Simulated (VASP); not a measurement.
These are optB88-vdW, VASP's PBE PAW potentials (set 64) (plane waves; VASP) values and carry that method's errors.

VASP input:

### INCAR
```
PARAM1 = 0.1833333333
AGGAC = 0.0
EDIFF = 1E-7
ALGO = Normal
ISMEAR = 0
LREAL = .FALSE.   ! projection in real space or not
GGA = BO
ISIF = 2   ! forces and stress, cell fixed
SYSTEM = NaI
NELM = 100   ! most electronic steps
LWAVE = .FALSE.
PREC = Accurate
LASPH = .TRUE.   ! aspherical one-centre terms
ENCUT = 520   ! plane-wave cut-off (eV)
LCHARG = .FALSE.
LMAXMIX = 4   ! l cut-off of mixed one-centre charges
PARAM2 = 0.22
LUSE_VDW = .TRUE.
SIGMA = 0.05   ! width (eV)
```

POSCAR:
```
NaI
1
    0.0000000000     3.2843386973     3.2843386973
    3.2843386973     0.0000000000     3.2843386973
    3.2843386973     3.2843386973     0.0000000000
Na I
1 1
Direct
  0.0000000000   0.0000000000   0.0000000000
  0.5000000000   0.5000000000   0.5000000000
```

**KPOINTS**
```
Automatic
0
Gamma
 7 7 7
```

POTCAR, in this order: Na_pv I (PBE.64 set). Program: vasp_std.

The resulting files:

File OUTCAR:
```
 ion  position               nearest neighbor table
   1  0.000  0.000  0.000-
   2  0.500  0.500  0.500-
  LATTYP: Found a face centered cubic cell.
 ALAT       =     6.5686773946
 Subroutine PRICEL returns:
 Original cell was already a primitive cell.
 Subroutine GETGRP returns: Found 48 space group operations
The static configuration has the point symmetry O_h .
The dynamic configuration has the point symmetry O_h .
 Subroutine INISYM returns: Found 48 space group operations
 Subroutine IBZKPT returns following result:
 Found     20 irreducible k-points:

 Following reciprocal coordinates:
            Coordinates               Weight
  0.000000  0.000000  0.000000      1.000000
  0.142857  0.000000  0.000000      8.000000
  0.285714  0.000000  0.000000      8.000000
  0.428571  0.000000  0.000000      8.000000
  0.142857  0.142857  0.000000      6.000000
  0.285714  0.142857  0.000000     24.000000
  0.428571  0.142857  0.000000     24.000000
 -0.428571  0.142857  0.000000     24.000000
 -0.285714  0.142857  0.000000     24.000000
...
```

### OSZICAR
```
       N       E                     dE             d eps       ncg     rms          rms(c)
DAV:   1     0.818957009124E+02    0.81896E+02   -0.67441E+03   440   0.111E+03
DAV:   2     0.501919275402E+01   -0.76877E+02   -0.72604E+02   473   0.232E+02
DAV:   3    -0.128349884616E+01   -0.63027E+01   -0.62649E+01   539   0.684E+01
DAV:   4    -0.145794396736E+01   -0.17445E+00   -0.17436E+00   513   0.124E+01
DAV:   5    -0.146298394028E+01   -0.50400E-02   -0.50399E-02   530   0.214E+00    0.136E+00
DAV:   6    -0.138479962363E+01    0.78184E-01   -0.12016E-01   497   0.197E+00    0.861E-01
DAV:   7    -0.137520723437E+01    0.95924E-02   -0.81637E-02   506   0.164E+00    0.534E-01
DAV:   8    -0.137768502960E+01   -0.24778E-02   -0.53325E-03   455   0.791E-01    0.146E-01
DAV:   9    -0.137762528576E+01    0.59744E-04   -0.15946E-04   515   0.133E-01    0.472E-02
DAV:  10    -0.137763728771E+01   -0.12002E-04   -0.48789E-05   485   0.693E-02    0.110E-02
DAV:  11    -0.137763687543E+01    0.41228E-06   -0.63591E-06   479   0.229E-02    0.350E-03
DAV:  12    -0.137763713026E+01   -0.25483E-06   -0.38185E-07   500   0.528E-03    0.130E-03
DAV:  13    -0.137763719171E+01   -0.61443E-07   -0.66177E-09   277   0.927E-04
   1 F= -.13776372E+01 E0= -.13776372E+01  d E =-.141064E-14
```

File OUTCAR:
```
------------------------ aborting loop because EDIFF is reached ----------------------------------------
  FORCE on cell =-STRESS in cart. coord.  units (eV):
  Direction    XX          YY          ZZ          XY          YZ          ZX
  --------------------------------------------------------------------------------------
  Total       -0.4168302     -0.4168302     -0.4168302     -0.0000000     -0.0000000      0.0000000
  in kB       -9.4253172     -9.4253172     -9.4253172     -0.0000000     -0.0000000      0.0000000
  external PRESSURE =      -9.4253172 kB  Pullay stress =       0.0000000 kB
  volume of cell :       70.86
      direct lattice vectors                 reciprocal lattice vectors
     0.000000000  3.284338697  3.284338697    -0.152237648  0.152237648  0.152237648
     3.284338697  0.000000000  3.284338697     0.152237648 -0.152237648  0.152237648
     3.284338697  3.284338697  0.000000000     0.152237648  0.152237648 -0.152237648
  FREE ENERGIE OF THE ION-ELECTRON SYSTEM (eV)
  ---------------------------------------------------
  free  energy   TOTEN  =        -1.3776371917 eV

  energy  without entropy=       -1.3776371917  energy(sigma->0) =       -1.37763719
```
(Selected blocks of OUTCAR.)

The compound is NaI in the rock salt structure. This cell is one point of a volume scan, at 1.06 of the reference volume.
